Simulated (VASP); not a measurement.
Method: PBE GGA, VASP's PBE PAW potentials (set 64) (plane waves; VASP).

A VASP calculation is set up with these files.

### POSCAR
```
HfC
1
    0.0000000000     2.2771746992     2.3236476523
    2.3236476523     0.0000000000     2.3236476523
    2.3236476523     2.2771746992     0.0000000000
Hf C
1 1
Direct
  0.0000000000   0.0000000000   0.0000000000
  0.5000000000   0.5000000000   0.5000000000
```

**KPOINTS**
```
kpoints
0
Gamma
 12 12 12
```

INCAR:
```
SYSTEM  =  HfC
PREC  =  Accurate; ENCUT  =  600; LREAL  =  F
LASPH  =  T
EDIFF  =  1E-7; NELM  =  100; ALGO  =  Normal
LMAXMIX  =  6
ISMEAR  =  1; SIGMA  =  0.1
GGA  =  PE
ISIF  =  2
LWAVE  =  F; LCHARG  =  F
```

POTCAR, in this order: Hf_pv C (PBE.64 set). Program: vasp_std.

The run wrote:

### OSZICAR
```
       N       E                     dE             d eps       ncg     rms          rms(c)
DAV:   1     0.269607611610E+02    0.26961E+02   -0.84336E+03  3602   0.136E+03
DAV:   2    -0.223450386031E+02   -0.49306E+02   -0.46688E+02  4672   0.230E+02
DAV:   3    -0.241726544575E+02   -0.18276E+01   -0.18086E+01  4545   0.335E+01
DAV:   4    -0.241885241382E+02   -0.15870E-01   -0.15850E-01  4335   0.338E+00
DAV:   5    -0.241887109622E+02   -0.18682E-03   -0.18678E-03  4642   0.305E-01    0.596E+01
DAV:   6    -0.211016408615E+02    0.30871E+01   -0.19937E+01  4018   0.233E+01    0.422E+01
DAV:   7    -0.210419519894E+02    0.59689E-01   -0.61503E-01  4177   0.613E+00    0.249E+01
DAV:   8    -0.210355740980E+02    0.63779E-02   -0.50648E-02  4074   0.230E+00    0.565E+00
DAV:   9    -0.210300881194E+02    0.54860E-02   -0.26519E-02  4090   0.985E-01    0.187E+00
DAV:  10    -0.210298804729E+02    0.20765E-03   -0.78140E-04  4256   0.248E-01    0.432E-01
DAV:  11    -0.210298701152E+02    0.10358E-04   -0.19775E-04  4111   0.102E-01    0.594E-02
DAV:  12    -0.210298679865E+02    0.21287E-05   -0.63088E-06  4102   0.233E-02    0.666E-02
DAV:  13    -0.210298671633E+02    0.82325E-06   -0.62712E-07  4358   0.760E-03    0.193E-03
DAV:  14    -0.210298671519E+02    0.11373E-07   -0.83088E-09  2051   0.102E-03
   1 F= -.21029867E+02 E0= -.21029939E+02  d E =0.214155E-03
```

**OUTCAR**
```
------------------------ aborting loop because EDIFF is reached ----------------------------------------
  FORCE on cell =-STRESS in cart. coord.  units (eV):
  Direction    XX          YY          ZZ          XY          YZ          ZX
  --------------------------------------------------------------------------------------
  Total        0.3246488      1.7278831      0.3246488      0.0000000     -0.0000000      0.0000000
  in kB       21.1522937    112.5791723     21.1522937      0.0000000     -0.0000000      0.0000000
  external PRESSURE =      51.6279199 kB  Pullay stress =       0.0000000 kB
  volume of cell :       24.59
      direct lattice vectors                 reciprocal lattice vectors
     0.000000000  2.277174699  2.323647652    -0.215178923  0.219570330  0.215178923
     2.323647652  0.000000000  2.323647652     0.215178923 -0.219570330  0.215178923
     2.323647652  2.277174699  0.000000000     0.215178923  0.219570330 -0.215178923
 POSITION                                       TOTAL-FORCE (eV/Angst)
 -----------------------------------------------------------------------------------
      0.00000      0.00000      0.00000         0.000000      0.000000     -0.000000
      2.32365      2.27717      2.32365        -0.000000      0.000000      0.000000
 -----------------------------------------------------------------------------------
    total drift:                                0.000000      0.000000      0.000000
  FREE ENERGIE OF THE ION-ELECTRON SYSTEM (eV)
  ---------------------------------------------------
  free  energy   TOTEN  =       -21.0298671519 eV

  energy  without entropy=      -21.0300813072  energy(sigma->0) =      -21.02993854
```
(Selected blocks of OUTCAR.)

The compound is HfC in the rock salt structure. This cell was strained or had an atom moved on purpose.
